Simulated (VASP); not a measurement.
# How a change of volume changes GaSb (F-43m), part 2 of 2

Strain engineering needs slopes: what does a change of volume do to the lattice and the band edges of GaSb?

VASP 6.6.1, plane waves and PAW; the level of theory is named at each step.

So far. Step 5 (Band edges, r2SCAN): The run ends at a pressure of -0.28 GPa.

## (6) Band edges, HSE06

Short lines in KPOINTS_OPT sample the zone centre along and across the axis, for masses, and the other valleys.

Level: HSE06; plane waves and PAW (Ga_d, Sb).

File INCAR:

```
SYSTEM = GaSb
PREC = Accurate
ENCUT = 450
EDIFF = 1E-06
NELM = 100
ISMEAR = 0
SIGMA = 0.02
LREAL = .FALSE.
ALGO = Normal
LHFCALC = .TRUE.
AEXX = 0.25
GGA = PE
HFSCREEN = 0.2
LASPH = .TRUE.
NBANDS = 14
PRECFOCK = Fast
LWAVE = .FALSE.
LCHARG = .FALSE.
KPAR = 4
```

File POSCAR:

```
GaSb
1.0
    0.0000000000      3.0714580770      3.0714580770
    3.0714580770      0.0000000000      3.0714580770
    3.0714580770      3.0714580770      0.0000000000
Ga Sb
1 1
Direct
    0.0000000000      0.0000000000      0.0000000000
    0.2500000000      0.2500000000      0.2500000000
```

File KPOINTS:

```
Automatic mesh
0
Gamma
4 4 4
0 0 0
```

File KPOINTS_OPT:

```
Line mode
6
Line-mode
Reciprocal
  0.00000000   0.00000000   0.00000000
  0.02444189   0.02444189  -0.00000000

  0.00000000   0.00000000   0.00000000
 -0.00000000  -0.02444189  -0.02444189

  0.31000000   0.31000000   0.00000000
  0.50000000   0.50000000   0.00000000

  0.00000000   0.31000000   0.31000000
  0.00000000   0.50000000   0.50000000

  0.45000000   0.45000000   0.45000000
  0.50000000   0.50000000   0.50000000

  0.45000000   0.00000000   0.00000000
  0.50000000   0.00000000   0.00000000

  0.42500000   0.42500000   0.00000000
  0.42500000   0.44944189   0.02444189

  0.50000000   0.50000000   0.50000000
  0.48271698   0.51728302   0.50000000
```

PAW data sets: Ga_d and Sb (PBE family, release 64).

Command:

```bash
> mpirun -np 4 vasp_std
```

Output:

```text
[banner, memory and clock lines left out]
running    4 mpi-ranks, on    1 nodes
[...]
LDA part: xc-table for (Slater+PW92), standard interpolation
 found WAVECAR, reading the header
 POSCAR, INCAR and KPOINTS ok, starting setup
[...]
reading WAVECAR
 the WAVECAR file was read successfully
 initial charge from wavefunction
 entering main loop
       N       E                     dE             d eps       ncg     rms          rms(c)
DAV:   1    -0.880644910382E+01   -0.88064E+01   -0.25522E+00   304   0.188E+01    0.183E+01
DAV:   2    -0.881361121642E+01   -0.71621E-02   -0.80843E-02   330   0.376E+00    0.123E+01
DAV:   3    -0.881017334908E+01    0.34379E-02   -0.74982E-03   290   0.141E+00    0.747E+00
DAV:   4    -0.880921248588E+01    0.96086E-03   -0.96123E-04   260   0.380E-01    0.446E+00
DAV:   5    -0.880894973805E+01    0.26275E-03   -0.26053E-04   260   0.129E-01    0.266E+00
DAV:   6    -0.880888498909E+01    0.64749E-04   -0.57085E-05   286   0.626E-02    0.158E+00
[...]
DAV:   8    -0.880886186504E+01    0.36363E-05   -0.35766E-06   254   0.157E-02    0.557E-01
DAV:   9    -0.880886203080E+01   -0.16576E-06   -0.14169E-06   238   0.824E-03
   1 F= -.88088620E+01 E0= -.88088620E+01  d E =-.124371E-25
 Start KPOINTS_OPT (optional k-point list driver)
k-point batch [1-8\48]
       N       E                     dE             ncg
DAV:   1    -0.118377305717E+03   -0.38711E+03      224
DAV:   2    -0.912551812992E+03   -0.79417E+03      236
DAV:   3    -0.981958268713E+03   -0.69406E+02      272
DAV:   4    -0.985579827310E+03   -0.36216E+01      238
DAV:   5    -0.985637681918E+03   -0.57855E-01      280
DAV:   6    -0.985639982362E+03   -0.23004E-02      272
DAV:   7    -0.985640039421E+03   -0.57059E-04      288
DAV:   8    -0.985640040393E+03   -0.97147E-06      184
[...]
k-point batch [41-48\48]
       N       E                     dE             ncg
DAV:   1    -0.224582039217E+03   -0.40446E+04      224
DAV:   2    -0.105291582764E+04   -0.82833E+03      236
DAV:   3    -0.111257524114E+04   -0.59659E+02      254
DAV:   4    -0.111398302837E+04   -0.14078E+01      314
DAV:   5    -0.111401353321E+04   -0.30505E-01      310
DAV:   6    -0.111401544214E+04   -0.19089E-02      362
DAV:   7    -0.111401548343E+04   -0.41296E-04      300
DAV:   8    -0.111401548399E+04   -0.55739E-06      250
```

Run time: 1.9 min. Hardware: 4 MPI ranks of Intel Xeon 6975P-C (Granite Rapids), shared host; peak memory 1.1 GiB; 7.6 min of CPU time.

OUTCAR, selected parts (step 6):

```text
 POSITION                                       TOTAL-FORCE (eV/Angst)
 -----------------------------------------------------------------------------------
      0.00000      0.00000      0.00000        -0.000000      0.000000     -0.000000
      1.53573      1.53573      1.53573         0.000000     -0.000000      0.000000
 -----------------------------------------------------------------------------------
    total drift:                                0.000081      0.000031      0.000031

  FREE ENERGIE OF THE ION-ELECTRON SYSTEM (eV)
  ---------------------------------------------------
  free  energy   TOTEN  =        -8.8088620308 eV

  energy  without entropy=       -8.8088620308  energy(sigma->0) =       -8.80886203

[... 1 part as in an earlier step ...]

[... 2 further parts left out ...]
[key lines of the parts left out:]
E-fermi :   4.4904
```

Numbers from this step:

| Quantity | Value |
| --- | --- |
| energy(sigma→0) of the program | -8.8089 eV |

## (7) The whole series

Hybrid runs start from orbitals of a short PBEsol run, not shown.

The other members went through these steps as far as the tables show, with the same cutoff and, step by step, the same mesh; 41 runs are not shown. The session took 2.1 core hours (wall time by ranks) on a shared machine.

```
volume over the relaxed volume  volume (Å³/atom)  pressure (GPa)  energy above the unstrained row (meV/atom)
                         0.940            26.835           3.686                                      19.156
                         0.955            27.263           2.632                                      10.520
                         0.970            27.691           1.666                                       4.604
                         0.985            28.119           0.779                                       1.172
                             1            28.547          -0.002                                       0.000
                         1.015            28.976          -0.730                                       0.787
                         1.030            29.404          -1.419                                       3.510
                         1.045            29.832          -2.050                                       7.970
                         1.060            30.260          -2.627                                      14.071
```

A cubic of the pressure in ln(V/V₀) through all rows has the slope −B at V₀: B = 51 GPa, and its curvature gives B′ = 4.8.

Band edges at TB-mBJ with spin-orbit coupling, counted from the valence-band top at Γ, spin-orbit pairs averaged:

```
volume over the relaxed volume  gap (eV)  conduction band at Γ (eV)  Δ or X valley along z (eV)  L valley along [111] (eV)  second valence level below the top (eV)  third valence level below the top (eV)
                         0.940     0.921                      1.127                       1.037                      0.922                                    0.000                                   0.694
                         0.955     0.890                      1.008                       1.068                      0.891                                    0.000                                   0.689
                         0.970     0.859                      0.892                       1.097                      0.860                                    0.000                                   0.684
                         0.985     0.779                      0.779                       1.123                      0.830                                    0.000                                   0.679
                             1     0.668                      0.668                       1.146                      0.800                                    0.000                                   0.675
                         1.015     0.560                      0.560                       1.168                      0.771                                    0.000                                   0.670
                         1.030     0.454                      0.454                       1.188                      0.742                                    0.000                                   0.666
                         1.045     0.351                      0.351                       1.206                      0.714                                    0.000                                   0.662
                         1.060     0.250                      0.250                       1.223                      0.686                                    0.000                                   0.658
```

Conduction masses, in electron masses (the axis is [001]):

```
volume over the relaxed volume  L [111] mass, longitudinal  L [111] mass, transverse along [1-10]
                         0.940                       1.733                                  0.107
                         0.955                       1.746                                  0.106
                         0.970                       1.754                                  0.106
                         0.985                       1.785                                  0.105
                             1                       1.742                                  0.105
                         1.015                       1.751                                  0.104
                         1.030                       1.751                                  0.104
                         1.045                       1.715                                  0.103
                         1.060                       1.765                                  0.103
```

Band edges at r2SCAN, counted from the valence-band top at Γ:

```
volume over the relaxed volume  gap (eV)  conduction band at Γ (eV)  Δ or X valley along z (eV)  L valley along [111] (eV)  second valence level below the top (eV)  third valence level below the top (eV)
                         0.940     0.838                      0.952                       0.980                      0.838                                    0.000                                   0.000
                         0.955     0.799                      0.827                       1.005                      0.799                                    0.000                                   0.000
                         0.970     0.705                      0.705                       1.028                      0.761                                    0.000                                   0.000
                         0.985     0.586                      0.586                       1.050                      0.725                                    0.000                                   0.000
                             1     0.470                      0.470                       1.071                      0.689                                    0.000                                   0.000
                         1.015     0.357                      0.357                       1.089                      0.655                                    0.000                                   0.000
                         1.030     0.247                      0.247                       1.107                      0.621                                    0.000                                   0.000
                         1.045     0.139                      0.139                       1.123                      0.589                                    0.000                                   0.000
```

Conduction masses, in electron masses (the axis is [001]):

```
volume over the relaxed volume  L [111] mass, longitudinal  L [111] mass, transverse along [1-10]
                         0.940                       1.732                                  0.091
                         0.955                       1.721                                  0.090
                         0.970                       1.703                                  0.089
                         0.985                       1.713                                  0.088
                             1                       1.663                                  0.087
                         1.015                       1.662                                  0.086
                         1.030                       1.656                                  0.085
                         1.045                       1.701                                  0.085
```

Band edges at HSE06, counted from the valence-band top at Γ, with one row partly withheld:

```
volume over the relaxed volume  gap (eV)  conduction band at Γ (eV)  Δ or X valley along z (eV)  L valley along [111] (eV)  second valence level below the top (eV)  third valence level below the top (eV)
                         0.940     1.294                      1.463                       1.394                      1.294                                    0.000                                   0.000
                         0.955     1.250                      1.327                       1.419                      1.250                                    0.000                                   0.000
                         0.970         ?                          ?                       1.441                      1.208                                    0.000                                   0.000
                         0.985     1.066                      1.066                       1.462                      1.166                                    0.000                                   0.000
                             1     0.940                      0.940                       1.481                      1.126                                    0.000                                   0.000
                         1.015     0.817                      0.817                       1.499                      1.087                                    0.000                                   0.000
                         1.030     0.697                      0.697                       1.515                      1.048                                    0.000                                   0.000
                         1.045     0.580                      0.580                       1.530                      1.011                                    0.000                                   0.000
                         1.060     0.465                      0.465                       1.543                      0.974                                    0.000                                   0.000
```

Conduction masses, in electron masses (the axis is [001]):

```
volume over the relaxed volume  L [111] mass, longitudinal  L [111] mass, transverse along [1-10]
                         0.940                       1.624                                  0.097
                         0.955                       1.596                                  0.096
                         0.970                       1.601                                  0.095
                         0.985                       1.591                                  0.094
                             1                       1.602                                  0.093
                         1.015                       1.592                                  0.093
                         1.030                       1.590                                  0.092
                         1.045                       1.581                                  0.091
                         1.060                       1.571                                  0.090
```

## (8) A fit to the known rows

The quantity to fit is the conduction level at Γ above the mean of the three top valence levels at HSE06: 1.463, 1.327, 1.066, 0.940, 0.817, 0.697, 0.580, 0.465 eV in the rows shown.

A least-squares parabola through the 8 rows shown, with u the logarithm of the volume ratio: E = 2.419 u² − 8.294 u + 0.9402 (eV), r.m.s. residual 1.2e-4 eV.

At u = -0.03046 this predicts 1.1950 eV.

## (9) Checking the prediction

The calculation gives 1.1955 eV, so the prediction is 0.0005 eV too low.

## (10) Summary of results

```json
{
  "bulk modulus": "51 GPa",
  "gap of the unstrained cell, TB-mBJ with spin-orbit coupling": "0.67 eV",
  "gap of the unstrained cell, r2SCAN": "0.47 eV",
  "gap of the unstrained cell, HSE06": "0.94 eV",
  "dE/d ln V of the conduction level at Γ above the mean of the three top valence levels, HSE06": "-8.29 eV",
  "error of the predicted row": "-0.5 meV"
}
```

At TB-mBJ with spin-orbit coupling the lowest conduction valley is in turn L, Γ from the first row to the last, and the gap runs between 0.25 and 0.92 eV. At r2SCAN the lowest conduction valley is in turn L, Γ from the first row to the last, and the gap runs between 0.14 and 0.84 eV. At HSE06 the lowest conduction valley is in turn L, Γ from the first row to the last, and the gap runs between 0.47 and 1.29 eV. At r2SCAN the gap falls under 0.05 eV in some or all rows, where bands may have changed order, so 1 row at and beyond those points is left out of its table. The gap at PBEsol is under 0.05 eV in some or all rows and is left out; the elastic columns come from such cells and can be uneven. Hole masses are left out throughout, since the top bands are degenerate or cross in many series; of conduction masses, those of the Γ, L and (for Si and Ge under (001) strain) Δ valleys are kept where they change by under an eighth between rows. TB-mBJ is a potential fitted for gaps; it has no energy functional, so its total energies and forces mean nothing, and its bands tend to come out too narrow. r2SCAN opens gaps somewhat over GGA but leaves them below measured values as a rule. HSE06 ran on a coarser mesh than the semilocal levels. Spin-orbit coupling is left out at r2SCAN and HSE06, so the valence splittings there lack it. Δ or X levels are the lowest on their line, refined by a parabola unless they lie at X; the gap is read from all points sampled and can differ from the lowest valley by some meV, or by tens of meV where strain moves the valence top off Γ. Temperature, zero-point motion and excitons are left out.

[Lines on the potential files, build, host, timing and source positions are cut from VASP's logs without a mark.]

[Logs are printed without paths, hosts, clocks, repeated set-up lines and the standing remarks that a program may print on its own settings, such as how far it seeks lower states.]

[Hosts, paths, dates, database ids (printed as entryN), source tags and the programs' standing remarks are cut or masked in the printed files.]

[In band tables of VASP the shares of atoms and orbitals are scaled to a sum of 1 inside the atoms' spheres.]
